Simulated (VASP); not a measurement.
TmTe (space group Fm-3m) with Tm held trivalent: computed properties

Method: PBEsol GGA, VASP's PBE PAW potentials (set 64) (plane waves; VASP).

* **space group**: Fm-3m (225)
* **cell**: a = b = c = 5.9927 Å, α = β = γ = 90.00°
* **volume per atom**: 26.90 Å³/atom
* **band gap (over mesh and band path)**: none (metal, semimetal or under 0.01 eV)
* **Hill bulk modulus**: 73.9 GPa
* **Hill shear modulus**: 23.4 GPa
* **Poisson's ratio**: 0.357
* **band gap with spin-orbit coupling**: none (metallic)
* **density**: 9.15 g/cm³
* **optical Γ-point spectrum**: 154 (×3) cm⁻¹
* **C11**: 195 GPa
* **C12**: 13.4 GPa
* **C44**: 4.8 GPa

```
CELL_PARAMETERS angstrom
      0.00000     2.99633     2.99633
      2.99633     0.00000     2.99633
      2.99633     2.99633     0.00000
ATOMIC_POSITIONS crystal
  Tm 0.50000 0.50000 0.50000
  Te 0.00000 0.00000 0.00000
```

The 4f electrons are frozen in the core of the lanthanide potential, which holds Tm trivalent, so 4f levels and their magnetism are missing. Real TmTe at ambient pressure is a semiconductor with essentially divalent Tm and a larger cell, so the metallic state, the short lattice constant and the elastic and vibrational values here belong to the trivalent model, not to that phase. Finite-difference elastic constants of metals are sensitive to mesh and smearing; shear constants can be off by tens of GPa. Unless said otherwise, spin-orbit coupling is left out, though it shifts the bands of the heavy elements here.

The structure comes from a computed database's TmTe entry (Fm-3m); how it stands against other phases isn't given here. It was relaxed first. Symmetry was kept, so distortions that lower it aren't found. The electron count is odd and the run is not spin-polarised, which forces a metal.
